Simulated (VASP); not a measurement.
Consider the following.

```
MnAs
1.0
    1.82314    -3.15777     0.00000
    1.82314     3.15777     0.00000
    0.00000     0.00000     5.49657
Mn As
2 2
Cartesian
  0.00000   0.00000   2.74828
  0.00000   0.00000   0.00000
  1.82314   1.05259   1.37414
  1.82314  -1.05259   4.12243
```
Starting moments (μB, in the order of the record's atoms Mn Mn As As): 2.9 2.9 -0.1 -0.1.

Computed with PBE GGA, VASP's PBE PAW potentials (set 64) (plane waves; VASP). Settings: 480 eV cut-off, 10×10×6 Γ-centred mesh, first-order Methfessel-Paxton smearing of 0.10 eV, potentials Mn_pv As.

The ions, cell shape and volume at an external pressure of 1.0 GPa are relaxed. Predict the relaxed structure.

```
MnAs
1.0
    1.81707    -3.14726     0.00000
    1.81707     3.14726     0.00000
    0.00000     0.00000     5.47746
Mn As
2 2
Direct
  0.00000   0.00000   0.50000
  0.00000   0.00000   0.00000
  0.33333   0.66667   0.25000
  0.66667   0.33333   0.75000
```
Space group P6_3/mmc (194), at a tolerance of 0.03 Å. The cell ends with 5.51 μB, on the sites 2.83 2.83 -0.12 -0.12 μB.

How do energy and volume change from the first to the last step?

The energy (σ→0) changes by +0.6 meV/atom and the volume by -1.0 %, in 3 ionic steps.

The compound is MnAs in the NiAs type structure. This run relaxes it under an external pressure of 1 GPa. Symmetry was kept, so distortions that lower it aren't found.
